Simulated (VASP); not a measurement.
OSZICAR of a VASP run on Pt33S63:

File OSZICAR:
```
...
RMM:   2    -0.494097845166E+03   -0.81953E-01   -0.97121E-01   848   0.152E+00    0.120E+00
RMM:   3    -0.494114742417E+03   -0.16897E-01   -0.19997E-01   894   0.658E-01    0.849E-01
RMM:   4    -0.494115413393E+03   -0.67098E-03   -0.41867E-02   883   0.292E-01    0.711E-01
RMM:   5    -0.494113883377E+03    0.15300E-02   -0.16478E-02   849   0.177E-01    0.981E-02
RMM:   6    -0.494113964935E+03   -0.81558E-04   -0.29746E-03   902   0.756E-02    0.735E-02
RMM:   7    -0.494113927697E+03    0.37238E-04   -0.96616E-04   884   0.365E-02    0.397E-02
RMM:   8    -0.494113957743E+03   -0.30046E-04   -0.30175E-04   937   0.187E-02    0.279E-02
RMM:   9    -0.494113952199E+03    0.55443E-05   -0.45096E-05   651   0.846E-03
   5 F= -.49411395E+03 E0= -.49411395E+03  d E =-.853461E+00
       N       E                     dE             d eps       ncg     rms          rms(c)
DAV:   1    -0.494127469645E+03   -0.13512E-01   -0.83566E+00   864   0.303E+00    0.124E+00
RMM:   2    -0.494141494894E+03   -0.14025E-01   -0.16411E-01   848   0.607E-01    0.426E-01
RMM:   3    -0.494144764904E+03   -0.32700E-02   -0.35132E-02   909   0.263E-01    0.340E-01
RMM:   4    -0.494144877519E+03   -0.11262E-03   -0.61619E-03   884   0.110E-01    0.261E-01
RMM:   5    -0.494144797087E+03    0.80433E-04   -0.34184E-03   856   0.724E-02    0.654E-02
RMM:   6    -0.494144707852E+03    0.89234E-04   -0.45507E-04   846   0.313E-02    0.380E-02
RMM:   7    -0.494144685331E+03    0.22522E-04   -0.25933E-04   795   0.175E-02    0.206E-02
RMM:   8    -0.494144693171E+03   -0.78401E-05   -0.73375E-05   698   0.936E-03
   6 F= -.49414469E+03 E0= -.49414469E+03  d E =-.307410E-01
       N       E                     dE             d eps       ncg     rms          rms(c)
DAV:   1    -0.494145047475E+03   -0.36214E-03   -0.29957E-01   864   0.573E-01    0.238E-01
RMM:   2    -0.494145538679E+03   -0.49120E-03   -0.57934E-03   847   0.115E-01    0.828E-02
RMM:   3    -0.494145650281E+03   -0.11160E-03   -0.12410E-03   901   0.493E-02    0.658E-02
RMM:   4    -0.494145651323E+03   -0.10423E-05   -0.20481E-04   814   0.204E-02    0.473E-02
RMM:   5    -0.494145649895E+03    0.14286E-05   -0.12015E-04   741   0.137E-02    0.138E-02
RMM:   6    -0.494145646170E+03    0.37244E-05   -0.17424E-05   516   0.605E-03
   7 F= -.49414565E+03 E0= -.49414565E+03  d E =-.316940E-01
       N       E                     dE             d eps       ncg     rms          rms(c)
DAV:   1    -0.494147707022E+03   -0.20571E-02   -0.12802E+00   856   0.121E+00    0.558E-01
RMM:   2    -0.494150279425E+03   -0.25724E-02   -0.28930E-02   848   0.246E-01    0.155E-01
RMM:   3    -0.494150828344E+03   -0.54892E-03   -0.57971E-03   900   0.105E-01    0.135E-01
RMM:   4    -0.494150857812E+03   -0.29469E-04   -0.10522E-03   864   0.446E-02    0.112E-01
RMM:   5    -0.494150827849E+03    0.29964E-04   -0.55427E-04   821   0.287E-02    0.287E-02
RMM:   6    -0.494150817395E+03    0.10454E-04   -0.71042E-05   707   0.123E-02    0.153E-02
RMM:   7    -0.494150814323E+03    0.30717E-05   -0.29683E-05   551   0.614E-03
   8 F= -.49415081E+03 E0= -.49415081E+03  d E =-.516815E-02
       N       E                     dE             d eps       ncg     rms          rms(c)
DAV:   1    -0.494150931354E+03   -0.11396E-03   -0.18372E-01   864   0.457E-01    0.209E-01
RMM:   2    -0.494151303791E+03   -0.37244E-03   -0.41738E-03   845   0.935E-02    0.595E-02
RMM:   3    -0.494151382812E+03   -0.79021E-04   -0.84131E-04   869   0.399E-02    0.513E-02
RMM:   4    -0.494151386191E+03   -0.33792E-05   -0.14813E-04   775   0.170E-02    0.424E-02
RMM:   5    -0.494151382261E+03    0.39303E-05   -0.82877E-05   703   0.110E-02
   9 F= -.49415138E+03 E0= -.49415138E+03  d E =-.573609E-02
       N       E                     dE             d eps       ncg     rms          rms(c)
DAV:   1    -0.494151358247E+03    0.27944E-04   -0.15290E-02   864   0.132E-01    0.643E-02
RMM:   2    -0.494151389217E+03   -0.30970E-04   -0.38653E-04   806   0.279E-02    0.183E-02
RMM:   3    -0.494151397699E+03   -0.84822E-05   -0.87605E-05   725   0.125E-02    0.150E-02
RMM:   4    -0.494151398193E+03   -0.49424E-06   -0.14142E-05   470   0.534E-03
  10 F= -.49415140E+03 E0= -.49415140E+03  d E =-.575202E-02
       N       E                     dE             d eps       ncg     rms          rms(c)
DAV:   1    -0.494152001071E+03   -0.60337E-03   -0.84137E-01   848   0.927E-01    0.296E-01
RMM:   2    -0.494153251690E+03   -0.12506E-02   -0.13890E-02   848   0.175E-01    0.879E-02
RMM:   3    -0.494153532360E+03   -0.28067E-03   -0.30328E-03   896   0.741E-02    0.914E-02
RMM:   4    -0.494153540250E+03   -0.78898E-05   -0.49650E-04   853   0.304E-02    0.785E-02
RMM:   5    -0.494153517273E+03    0.22977E-04   -0.33990E-04   790   0.210E-02    0.183E-02
RMM:   6    -0.494153518911E+03   -0.16385E-05   -0.39041E-05   628   0.939E-03
  11 F= -.49415352E+03 E0= -.49415352E+03  d E =-.212072E-02
       N       E                     dE             d eps       ncg     rms          rms(c)
DAV:   1    -0.494153264470E+03    0.25280E-03   -0.50334E-01   856   0.718E-01    0.235E-01
RMM:   2    -0.494154036410E+03   -0.77194E-03   -0.85546E-03   847   0.137E-01    0.682E-02
RMM:   3    -0.494154213970E+03   -0.17756E-03   -0.18791E-03   883   0.580E-02    0.717E-02
RMM:   4    -0.494154219622E+03   -0.56514E-05   -0.30600E-04   822   0.236E-02    0.616E-02
RMM:   5    -0.494154205963E+03    0.13659E-04   -0.20341E-04   761   0.163E-02    0.144E-02
RMM:   6    -0.494154207492E+03   -0.15292E-05   -0.24419E-05   570   0.739E-03
  12 F= -.49415421E+03 E0= -.49415421E+03  d E =-.280930E-02
       N       E                     dE             d eps       ncg     rms          rms(c)
DAV:   1    -0.494154140104E+03    0.65859E-04   -0.51279E-02   864   0.229E-01    0.783E-02
RMM:   2    -0.494154223079E+03   -0.82975E-04   -0.91013E-04   823   0.444E-02    0.219E-02
RMM:   3    -0.494154242946E+03   -0.19867E-04   -0.20107E-04   791   0.188E-02    0.232E-02
RMM:   4    -0.494154243766E+03   -0.81983E-06   -0.32795E-05   568   0.767E-03
  13 F= -.49415424E+03 E0= -.49415424E+03  d E =-.284557E-02
       N       E                     dE             d eps       ncg     rms          rms(c)
DAV:   1    -0.494153609606E+03    0.63334E-03   -0.10062E+00   848   0.102E+00    0.321E-01
RMM:   2    -0.494155020068E+03   -0.14105E-02   -0.16050E-02   848   0.191E-01    0.113E-01
RMM:   3    -0.494155320317E+03   -0.30025E-03   -0.34471E-03   888   0.814E-02    0.961E-02
RMM:   4    -0.494155338948E+03   -0.18632E-04   -0.72822E-04   864   0.352E-02    0.882E-02
RMM:   5    -0.494155310748E+03    0.28200E-04   -0.40089E-04   803   0.234E-02    0.198E-02
RMM:   6    -0.494155314212E+03   -0.34639E-05   -0.48209E-05   664   0.104E-02
  14 F= -.49415531E+03 E0= -.49415531E+03  d E =-.107045E-02
       N       E                     dE             d eps       ncg     rms          rms(c)
DAV:   1    -0.494155306105E+03    0.46436E-05   -0.32609E-05   776   0.705E-03    0.840E-03
RMM:   2    -0.494155306194E+03   -0.89538E-07   -0.59755E-06   397   0.318E-03    0.304E-03
RMM:   3    -0.494155306232E+03   -0.37769E-07   -0.13932E-06   322   0.174E-03    0.214E-03
RMM:   4    -0.494155306231E+03    0.10768E-08   -0.30374E-07   147   0.114E-03
  15 F= -.49415531E+03 E0= -.49415531E+03  d E =-.106247E-02
       N       E                     dE             d eps       ncg     rms          rms(c)
DAV:   1    -0.494155278541E+03    0.27691E-04   -0.21563E-01   848   0.511E-01    0.206E-01
RMM:   2    -0.494155674927E+03   -0.39639E-03   -0.43899E-03   848   0.102E-01    0.483E-02
RMM:   3    -0.494155761857E+03   -0.86930E-04   -0.90734E-04   899   0.434E-02    0.539E-02
RMM:   4    -0.494155757710E+03    0.41469E-05   -0.13086E-04   767   0.175E-02    0.225E-02
RMM:   5    -0.494155759651E+03   -0.19414E-05   -0.46124E-05   655   0.973E-03
  16 F= -.49415576E+03 E0= -.49415576E+03  d E =-.453420E-03
       N       E                     dE             d eps       ncg     rms          rms(c)
DAV:   1    -0.494155763419E+03   -0.57091E-05   -0.43874E-03   856   0.729E-02    0.327E-02
RMM:   2    -0.494155771714E+03   -0.82955E-05   -0.10464E-04   740   0.154E-02    0.788E-03
RMM:   3    -0.494155774069E+03   -0.23548E-05   -0.24198E-05   528   0.697E-03    0.828E-03
RMM:   4    -0.494155774270E+03   -0.20071E-06   -0.42009E-06   433   0.299E-03
  17 F= -.49415577E+03 E0= -.49415577E+03  d E =-.468039E-03
       N       E                     dE             d eps       ncg     rms          rms(c)
DAV:   1    -0.494155746949E+03    0.27120E-04   -0.10472E-01   848   0.377E-01    0.152E-01
RMM:   2    -0.494155958464E+03   -0.21151E-03   -0.24472E-03   848   0.774E-02    0.353E-02
RMM:   3    -0.494156008726E+03   -0.50263E-04   -0.52070E-04   902   0.337E-02    0.437E-02
RMM:   4    -0.494156009122E+03   -0.39607E-06   -0.75312E-05   728   0.136E-02
  18 F= -.49415601E+03 E0= -.49415601E+03  d E =-.234852E-03
       N       E                     dE             d eps       ncg     rms          rms(c)
DAV:   1    -0.494156003713E+03    0.50130E-05   -0.27789E-04   856   0.212E-02    0.118E-02
RMM:   2    -0.494156004143E+03   -0.42947E-06   -0.11475E-05   449   0.520E-03    0.392E-03
RMM:   3    -0.494156004035E+03    0.10728E-06   -0.15237E-06   360   0.202E-03    0.335E-03
RMM:   4    -0.494156003973E+03    0.62428E-07   -0.15619E-07   128   0.106E-03
  19 F= -.49415600E+03 E0= -.49415600E+03  d E =-.229703E-03
```

Which electronic solver shows in the log?

It is a mix: each ionic step opens with blocked Davidson (DAV) and goes on with RMM-DIIS (RMM). The INCAR had ALGO = Fast.

Can the final energy be trusted as converged?

The run converged. It stopped with EDIFF = 1E-5, NELM = 100, NSW = 60 and EDIFFG = -0.03 after 19 ionic steps (PBE GGA, plane waves, VASP's PBE PAW potentials (set 64)). The supercell is sampled at Γ alone, which is coarse: total energies, pressure and levels can be off, energies of defects by several tenths of an eV.

The cell is a supercell with a defect, built from a database entry that may be metastable or hypothetical: Pt_S. The run is not spin-polarised, so no state with unpaired spins was tried.
